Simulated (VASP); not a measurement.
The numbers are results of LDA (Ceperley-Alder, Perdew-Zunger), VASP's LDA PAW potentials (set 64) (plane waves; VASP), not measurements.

Gaps are without spin-orbit coupling.

| Item | Result |
|---|---|
| volume per atom | 35.62 Å³/atom |
| band gap (over mesh and band path) | 4.51 eV |
| smallest direct gap (over mesh and band path) | 4.51 eV |

Problem. Which relaxed crystal gives these values?
(A) Li2Se, Fm-3m (225)
(B) CsBr, Pm-3m (221)
(C) CdI2, P-3m1 (164)
(D) MoSeS, P-3m1 (164)

Solution. B, CsBr, Pm-3m (221)
